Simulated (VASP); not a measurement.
Wanted: the native input for a VASP 6.6.1 run.

```
Task                   : single point
Functional             : PBE
Potentials or basis    : VASP PAW PBE potentials, release 64 (Ba_sv, Ir)
Cutoff                 : 520 eV
k mesh                 : 9 × 9 × 8
Occupations            : gaussian, width 0.1 eV
Spin                   : no spin polarisation
Dipole correction      : no
Further INCAR settings : ALGO = Fast; EDIFF = 1e-06; NBANDS = 28
```

The structure of Ba3Ir lies in POSCAR:

```
Ba3Ir
1.0
    5.8736847676      0.0000000000      0.0000000000
   -2.9368423838      5.0867602225      0.0000000000
    0.0000000000      0.0000000000      6.1630042433
Ba Ir
3 1
Direct
    0.0000000000      0.0000000000      0.5000000000
    0.3333333333      0.6666666667      0.0000000000
    0.6666666667      0.3333333333      0.0000000000
    0.0000000000      0.0000000000      0.0000000000
```

The cell was built by a generator and needn't be a form met in nature.

The cell isn't the ideal one: species swapped into the Li3N type (P6/mmm, No. 191).

One way to write it, as run:

INCAR

```
SYSTEM = Ba3Ir
ALGO = Fast ; EDIFF = 1E-6
ENCUT = 520 ; GGA = PE
ISIF = 2 ; ISMEAR = 0
LASPH = .True. ; LCHARG = .False.
LREAL = .False. ; LWAVE = .False.
NBANDS = 28 ; NELM = 100
PREC = Accurate ; SIGMA = 0.1
```

KPOINTS

```
k-points
0
Gamma
  9 9 8
  0 0 0
```

Potentials or basis: VASP PAW PBE potentials, release 64 (Ba_sv, Ir).

Launch:

```console
$ cat potpaw_PBE.64/Ba_sv/POTCAR potpaw_PBE.64/Ir/POTCAR > POTCAR
$ mpirun -np 1 vasp_std > vasp.out
```

Results of the run:

```yaml
Pressure: 0.6 GPa
Band_gap_on_the_k_mesh: none (metal or under the smearing width)
```

Wall time 7.5 min on 1 thread of Intel(R) Xeon(R) Platinum 8259CL CPU @ 2.50GHz (Skylake/Cascade Lake), on a shared host, peak memory 0.51 GiB.
